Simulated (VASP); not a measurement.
# TaNi (P1) in VASP: further runs

The runs below take TaNi through single point, with PBE, r2SCAN.

All numbers are computed with VASP 6.6.1; they aren't measurements. Logs are shortened: lines on timing, memory, paths and dates and some standing lists are left out, and cuts for length are marked.

### Step 1. The cell of the first run

The typed cell holds 2 atoms: a = 3.754 Å, b = 3.796 Å, c = 3.737 Å, α = 61.72°, β = 61.51°, γ = 64.76°.

### Step 2. Single point, PBE, collinear spin, ferromagnetic start

INCAR reads:

```
SYSTEM = TaNi
  ALGO = Normal
  EDIFF = 1E-6
  ENCUT = 600
  GGA = PE
  GGA_COMPAT = .FALSE.
  ISIF = 2
  ISMEAR = -1
  ISPIN = 2
  LASPH = .TRUE.
  LCHARG = .FALSE.
  LMAXMIX = 4
  LORBIT = 11
  LREAL = .FALSE.
  LWAVE = .FALSE.
  MAGMOM = 0 2
  NBANDS = 22
  NELM = 200
  PREC = Accurate
  SIGMA = 0.15
```

KPOINTS reads:

```
k-points
0
G
  3 3 3
  0 0 0
```

POSCAR reads:

```
TaNi
1.0
   -2.7085260000     -0.1216230000      2.5964420000
    0.1476470000      2.7402630000      2.6224660000
   -2.6391210000      2.6448330000     -0.0522180000
Ta Ni
1 1
Direct
    0.5608870000      0.5761580000      0.8430540000
    0.8352980000      0.8026390000      1.0874530000
```

Potentials or basis: VASP PAW PBE potentials, release 64 (Ta_pv, Ni).

Started as:

```console
> cat potpaw_PBE.64/Ta_pv/POTCAR potpaw_PBE.64/Ni/POTCAR > POTCAR
> mpirun -np 1 vasp_std > vasp.out
```

OUTCAR:

```text
SYSTEM = TaNi
   EDIFF = 1E-6
   ENCUT = 600
   GGA = PE
   ISIF = 2
   ISMEAR = -1
   ISPIN = 2
   LASPH = .TRUE.
   LORBIT = 11
   LREAL = .FALSE.
   NELM = 200
   PREC = Accurate

 ion  position               nearest neighbor table
   1  0.561  0.576  0.843-   2 2.24   2 2.32   2 2.34   2 2.51
   2  0.835  0.803  0.087-   1 2.24   1 2.32   1 2.34   1 2.51

  LATTYP: Found a triclinic cell.
 ALAT       =     6.4662876833
 B/A-ratio  =     0.5778720259
 C/A-ratio  =     0.6252991298
 COS(alpha) =     0.0019899330
 COS(beta)  =     0.3198378517
 COS(gamma) =     0.8560279337

  Lattice vectors:

 A1 = (   2.4914740000,  -5.3850960000,  -2.5702480000)
 A2 = (   2.6391210000,  -2.6448330000,   0.0522180000)
 A3 = (  -2.8561730000,  -2.8618860000,  -0.0260240000)

Analysis of symmetry for initial positions (statically):
=====================================================================
 Subroutine PRICEL returns:
 Original cell was already a primitive cell.

 Routine SETGRP: Setting up the symmetry group for a
 triclinic supercell.

 Subroutine GETGRP returns: Found  1 space group operations
 (whereof  1 operations were pure point group operations)
 out of a pool of  2 trial point group operations.

The static configuration has the point symmetry C_1 .

Analysis of symmetry for dynamics (positions and initial velocities):
=====================================================================
 Subroutine PRICEL returns:
 Original cell was already a primitive cell.

 Routine SETGRP: Setting up the symmetry group for a
 triclinic supercell.

 Subroutine GETGRP returns: Found  1 space group operations
 (whereof  1 operations were pure point group operations)
 out of a pool of  2 trial point group operations.

The dynamic configuration has the point symmetry C_1 .

Analysis of structural, dynamic, and magnetic symmetry:
=====================================================================
 Subroutine PRICEL returns:
 Original cell was already a primitive cell.

 Routine SETGRP: Setting up the symmetry group for a
 triclinic supercell.

 Subroutine GETGRP returns: Found  1 space group operations
 (whereof  1 operations were pure point group operations)
 out of a pool of  2 trial point group operations.

The overall configuration has the point symmetry C_1 .

 Subroutine INISYM returns: Found  1 space group operations
 (whereof  1 operations are pure point group operations),
 and found     1 'primitive' translations

----------------------------------------------------------------------------------------

                                     Primitive cell

  volume of cell :      39.8058

  direct lattice vectors                    reciprocal lattice vectors
    -2.708526000 -0.121623000  2.596442000    -0.177840473 -0.173675739  0.191489542
     0.147647000  2.740263000  2.622466000     0.172357069  0.175697134  0.188027468
    -2.639121000  2.644833000 -0.052218000    -0.186754018  0.188072623 -0.186006141

  length of vectors
     3.753986722  3.795809382  3.736686764     0.313781359  0.309726929  0.323800339

  position of ions in fractional coordinates (direct lattice)
     0.560887000  0.576158000  0.843054000
     0.835298000  0.802639000  0.087453000

  ion indices of the primitive-cell ions
   primitive index   ion index
                 1           1
                 2           2

----------------------------------------------------------------------------------------

 KPOINTS: k-points

Automatic generation of k-mesh.
 Grid dimensions read from file:
 generate k-points for:    3    3    3

 Generating k-lattice:

  Cartesian coordinates                     Fractional coordinates (reciprocal lattice)
    -0.059280158 -0.057891913  0.063829847     0.333333333  0.000000000  0.000000000
     0.057452356  0.058565711  0.062675823     0.000000000  0.333333333  0.000000000
    -0.062251339  0.062690874 -0.062002047     0.000000000 -0.000000000  0.333333333

  Length of vectors
     0.104593786  0.103242310  0.107933446

  Shift w.r.t. Gamma in fractional coordinates (k-lattice)
     0.000000000  0.000000000  0.000000000

 Subroutine IBZKPT returns following result:
 ===========================================

 Found     14 irreducible k-points:

 Following reciprocal coordinates:
            Coordinates               Weight
  0.000000  0.000000  0.000000      1.000000
  0.333333  0.000000 -0.000000      2.000000
  0.000000  0.333333 -0.000000      2.000000
  0.333333  0.333333 -0.000000      2.000000
 -0.333333  0.333333 -0.000000      2.000000
  0.000000  0.000000  0.333333      2.000000
  0.333333  0.000000  0.333333      2.000000
 -0.333333 -0.000000  0.333333      2.000000
  0.000000  0.333333  0.333333      2.000000
  0.333333  0.333333  0.333333      2.000000
 -0.333333  0.333333  0.333333      2.000000
  0.000000 -0.333333  0.333333      2.000000
  0.333333 -0.333333  0.333333      2.000000
 -0.333333 -0.333333  0.333333      2.000000
   k-points           NKPTS =     14   k-points in BZ     NKDIM =     14   number of bands    NBANDS=     22
   number of dos      NEDOS =    301   number of ions     NIONS =      2
   total plane-waves  NPLWV =  27000
   dimension x,y,z NGX =    30 NGY =   30 NGZ =   30
   dimension x,y,z NGXF=    60 NGYF=   60 NGZF=   60
   ions per type =               1   1
   NGX,Y,Z   is equivalent  to a cutoff of  13.29, 13.14, 13.35 a.u.
   NGXF,Y,Z  is equivalent  to a cutoff of  26.57, 26.28, 26.69 a.u.
 SYSTEM =  TaNi
   PREC   = accura    normal or accurate (medium, high low for compatibility)
   ISTART =      0    job   : 0-new  1-cont  2-samecut
   ICHARG =      2    charge: 1-file 2-atom 10-const
   ISPIN  =      2    spin polarized calculation?
   LNONCOLLINEAR =      F non collinear calculations
   LSORBIT =      F    spin-orbit coupling
   LASPH  =      T    aspherical Exc in radial PAW
   ENCUT  =  600.0 eV  44.10 Ry    6.64 a.u.   7.50  7.58  7.46*2*pi/ulx,y,z
   NELM   =    200;   NELMIN=  2; NELMDL= -5     # of ELM steps
   EDIFF  = 0.1E-05   stopping-criterion for ELM
   LREAL  =      F    real-space projection
   EDIFFG = 0.1E-04   stopping-criterion for IOM
   NSW    =      0    number of steps for IOM
   IBRION =     -1    ionic relax: 0-MD 1-quasi-New 2-CG
   NFREE  =      0    steps in history (QN), initial steepest desc. (CG)
   ISIF   =      2    stress and relaxation
   ISYM   =      2    0-nonsym 1-usesym 2-fastsym
   POTIM  = 0.5000    time-step for ionic-motion
   TEBEG  =    0.0;   TEEND  =   0.0 temperature during run
   PSTRESS=    0.0 pullay stress
   NELECT =      21.0000    total number of electrons
   NUPDOWN=      -1.0000    fix difference up-down
   EMIN   =  10.00;   EMAX   =-10.00  energy-range for DOS
   EFERMI =   0.00;   METHOD = LEGACY
   ISMEAR =    -1;   SIGMA  =   0.15  broadening in eV -4-tet -1-fermi 0-gaus
   EFERMI_NEDOS =   21; number of points for ismear=-14 and -15
   IALGO  =     38    algorithm
   IMIX   =      4    mixing-type and parameters
     AMIX     =   0.40;   BMIX     =  1.00
     AMIX_MAG =   1.60;   BMIX_MAG =  1.00
  volume/ion in A,a.u.               =      19.90       134.31
  Fermi-wavevector in a.u.,A,eV,Ry     =   1.322816  2.499759 23.808031  1.749841
  Thomas-Fermi vector in A             =   2.452469
   LORBIT       =     11    0 simple, 1 ext, 2 COOP (PROOUT), +10 PAW based schemes
   GGA     = PE    functional components
   LHFCALC =     F    Hartree Fock is set to
   AEXX    =    0.0000 exact exchange contribution
   IVDW    =     0    specifies the selected vdW correction
   LEPSILON=     F    determine dielectric tensor
   LRPA    =     F    only Hartree local field effects (RPA)
 spin polarized calculation
  energy-cutoff  :      600.00
  volume of cell :       39.81
 maximum number of plane-waves:      1344
 NGX is ok and might be reduce to    30
   NGX = 15   NGY = 15   NGZ = 15

 number of electron      21.0000002 magnetization       0.0006780

 number of electron      21.0000002 magnetization      -0.0008661

 Free energy of the ion-electron system (eV)
  ---------------------------------------------------
  ext. energy  EPLUGINS =         0.00000000
  ---------------------------------------------------
  free energy    TOTEN  =       -14.87212992 eV

  energy without entropy =      -14.67530199  energy(sigma->0) =      -14.77371596

 E-fermi :   4.4641     XC(G=0): -10.9173

 val. band max:        4.4094098167   @ k =  -0.3333  -0.0000   0.3333
 cond. band min:       4.5171108267   @ k =  -0.3333   0.3333   0.3333
 fundamental gap:      0.1077010099
 Fermi energy:         4.4641274726

 spin component 1

 k-point     1 :       0.0000    0.0000    0.0000
  band No.  band energies     occupation
      1     -30.5536      1.00000
      2     -30.5241      1.00000
      3     -30.4962      1.00000
      4      -2.5730      1.00000
      5       1.0757      1.00000
      6       1.1729      1.00000
[... 14 lines left out ...]
     21      18.4552      0.00000
     22      19.3562      0.00000

 k-point     2 :       0.3333    0.0000   -0.0000
  band No.  band energies     occupation
      1     -30.5865      1.00000
      2     -30.5381      1.00000
      3     -30.5026      1.00000
      4      -0.7877      1.00000
      5       0.9291      1.00000
      6       1.0069      1.00000
[... 14 lines left out ...]
     21      18.5553      0.00000
     22      19.2783      0.00000

 k-point     3 :       0.0000    0.3333   -0.0000
  band No.  band energies     occupation
      1     -30.5729      1.00000
      2     -30.5334      1.00000
      3     -30.5189      1.00000
      4      -0.9461      1.00000
      5       1.0287      1.00000
      6       1.1427      1.00000
[... 14 lines left out ...]
     21      18.5477      0.00000
     22      18.9856      0.00000
[... 226 lines left out ...]
 k-point    13 :       0.3333   -0.3333    0.3333
  band No.  band energies     occupation
      1     -30.6050      1.00000
      2     -30.5453      1.00000
      3     -30.5237      1.00000
      4       0.4825      1.00000
      5       1.0396      1.00000
      6       1.0997      1.00000
[... 14 lines left out ...]
     21      20.1091      0.00000
     22      20.5548      0.00000

 k-point    14 :      -0.3333   -0.3333    0.3333
  band No.  band energies     occupation
      1     -30.6039      1.00000
      2     -30.5655      1.00000
      3     -30.5135      1.00000
      4       0.3669      1.00000
      5       1.2074      1.00000
      6       1.2515      1.00000
[... 14 lines left out ...]
     21      19.8785      0.00000
     22      20.7461      0.00000
 Fermi energy:         4.4641274726

 spin component 2

 k-point     1 :       0.0000    0.0000    0.0000
  band No.  band energies     occupation
      1     -30.5537      1.00000
      2     -30.5242      1.00000
      3     -30.4964      1.00000
      4      -2.5730      1.00000
      5       1.0758      1.00000
      6       1.1730      1.00000
[... 14 lines left out ...]
     21      18.4552      0.00000
     22      19.3563      0.00000

 k-point     2 :       0.3333    0.0000   -0.0000
  band No.  band energies     occupation
      1     -30.5867      1.00000
      2     -30.5383      1.00000
      3     -30.5028      1.00000
      4      -0.7877      1.00000
      5       0.9291      1.00000
      6       1.0070      1.00000
[... 14 lines left out ...]
     21      18.5550      0.00000
     22      19.2783      0.00000

 k-point     3 :       0.0000    0.3333   -0.0000
  band No.  band energies     occupation
      1     -30.5730      1.00000
      2     -30.5335      1.00000
      3     -30.5191      1.00000
      4      -0.9461      1.00000
      5       1.0287      1.00000
      6       1.1428      1.00000
[... 14 lines left out ...]
     21      18.5475      0.00000
     22      18.9855      0.00000
[... 226 lines left out ...]
 k-point    13 :       0.3333   -0.3333    0.3333
  band No.  band energies     occupation
      1     -30.6051      1.00000
      2     -30.5454      1.00000
      3     -30.5239      1.00000
      4       0.4825      1.00000
      5       1.0396      1.00000
      6       1.0997      1.00000
[... 14 lines left out ...]
     21      20.1090      0.00000
     22      20.5546      0.00000

 k-point    14 :      -0.3333   -0.3333    0.3333
  band No.  band energies     occupation
      1     -30.6040      1.00000
      2     -30.5657      1.00000
      3     -30.5137      1.00000
      4       0.3669      1.00000
      5       1.2074      1.00000
      6       1.2515      1.00000
[... 14 lines left out ...]
     21      19.8785      0.00000
     22      20.7459      0.00000

------------------------ aborting loop because EDIFF is reached ----------------------------------------

  FORCE on cell =-STRESS in cart. coord.  units (eV):
  Direction    XX          YY          ZZ          XY          YZ          ZX
  --------------------------------------------------------------------------------------
  -------------------------------------------------------------------------------------
  Total        1.5098937      1.4560087      0.8499329     -0.4157531     -0.6903981     -1.4030486
  in kB       60.7730475     58.6041806     34.2097005    -16.7340158    -27.7884449    -56.4725452
  external PRESSURE =      51.1956429 kB  Pullay stress =       0.0000000 kB

 VOLUME and BASIS-vectors are now :
 -----------------------------------------------------------------------------
  energy-cutoff  :      600.00
  volume of cell :       39.81
      direct lattice vectors                 reciprocal lattice vectors
    -2.708526000 -0.121623000  2.596442000    -0.177840473 -0.173675739  0.191489542
     0.147647000  2.740263000  2.622466000     0.172357069  0.175697134  0.188027468
    -2.639121000  2.644833000 -0.052218000    -0.186754018  0.188072623 -0.186006141

 POSITION                                       TOTAL-FORCE (eV/Angst)
 -----------------------------------------------------------------------------------
     -3.65903      3.74034      2.92324        -0.191122     -1.250964     -1.156572
     -2.37472      2.32915      4.26913         0.191122      1.250964      1.156572
 -----------------------------------------------------------------------------------
    total drift:                               -0.000157     -0.000028     -0.000846

  FREE ENERGIE OF THE ION-ELECTRON SYSTEM (eV)
  ---------------------------------------------------
  free  energy   TOTEN  =       -14.8721299224 eV

  energy  without entropy=      -14.6753019934  energy(sigma->0) =      -14.77371596

 total charge

# of ion       s       p       d       tot
------------------------------------------
    1        0.408   6.117   2.265   8.790
    2        0.751   0.466   8.418   9.635
--------------------------------------------------
tot          1.159   6.583  10.683  18.425

 magnetization (x)

# of ion       s       p       d       tot
------------------------------------------
    1       -0.000  -0.000  -0.000  -0.000
    2        0.000   0.000  -0.000   0.000
--------------------------------------------------
tot          0.000   0.000  -0.000  -0.000
```

Wall time 54 s (1 thread of Intel Xeon 8481C, shared host); peak memory 0.19 GiB.

What came out:

* Free energy: -14.8721 eV
* Pressure: 5.1 GPa
* Largest force: 1.714 eV/Å
* Net moment: 0.00 μB per cell
* Valence electrons inside the program's atomic spheres: Ta 8.79; Ni 9.63

Forces in eV/Å, atoms in the order of the input:
```
Ta  -0.191 -1.251 -1.157
Ni   0.191  1.251  1.157
```

Caveat: the k points lie up to 0.68 Å⁻¹ apart; the moments typed at the start vanished in this run; spin-orbit coupling is left out, which moves the levels of the heavy elements; forces of over 1 eV/Å act on the atoms, so gaps and moduli don't describe the material at rest.

### Step 3. Single point, r2SCAN

POSCAR reads:

```
TaNi
1.0
   -2.7085341256     -0.1216233649      2.5964497893
    0.1476474429      2.7402712208      2.6224738674
   -2.6391289174      2.6448409345     -0.0522181567
Ta Ni
1 1
Direct
    0.5608870000      0.5761580000      0.8430540000
    0.8352980000      0.8026390000      1.0874530000
```

INCAR.step1 reads:

```
PREC = Accurate
ENCUT = 660
ISMEAR = -1
SIGMA = 0.15
LREAL = F
LASPH = T
NELM = 120
NBANDS = 18
GGA = PE
ALGO = Normal
EDIFF = 1E-5
LWAVE = T
LCHARG = F
GGA_COMPAT = F
```

INCAR.step2 reads:

```
PREC = Accurate
ENCUT = 660
EDIFF = 1E-6
ISMEAR = -1
SIGMA = 0.15
LREAL = F
LASPH = T
NELM = 120
ALGO = Normal
ISIF = 2
LWAVE = F
LCHARG = F
METAGGA = R2SCAN
LMIXTAU = T
NBANDS = 18
ISTART = 1
GGA_COMPAT = F
```

KPOINTS reads:

```
regular mesh
0
Gamma
  3 3 3
```

Potentials or basis: VASP PAW PBE potentials, release 64 (Ta_pv, Ni).

Started as:

```console
> cat potpaw_PBE.64/Ta_pv/POTCAR potpaw_PBE.64/Ni/POTCAR > POTCAR
> cp INCAR.step1 INCAR
> mpirun -np 1 vasp_std > vasp.out
> cp INCAR.step2 INCAR
> mpirun -np 1 vasp_std > vasp.out
```

Wall time 49 s (1 thread of Intel Xeon 8481C, shared host); peak memory 0.19 GiB.

It converged, with:

```
Free energy            : -57.9948 eV
Pressure               : 1.7 GPa
Largest force          : 1.639 eV/Å
Band gap on the k mesh : zero (an odd number of electrons rules out a gap without spin polarisation)
```

Forces on the atoms (eV/Å):
```
Ta  -0.207 -1.212 -1.083
Ni   0.207  1.212  1.083
```

Stress tensor (GPa, compression positive):
```
 2.74 -0.94 -5.07
-0.94  2.50 -2.67
-5.07 -2.67 -0.13
```

Levels at points of the mesh, in eV from the Fermi level:
| k point | band 8 | band 9 | band 10 | band 11 | band 12 | band 13 |
| --- | --- | --- | --- | --- | --- | --- |
| (0.00, 0.00, 0.00) | -3.14 | -3.01 | -0.83 | -0.23 | 0.11 | 2.51 |

Caveat: the k points lie up to 0.68 Å⁻¹ apart, too coarse for converged energies and pressures of a metal; the PAW data sets were made with another functional, which shifts forces and pressure a little; spin-orbit coupling is left out, which moves the levels of the heavy elements. Spin polarisation is off, so any magnetic state and its effect on volume and gap are missing.

The gap in the log of VASP goes by the Fermi energy; the results here count the filled bands.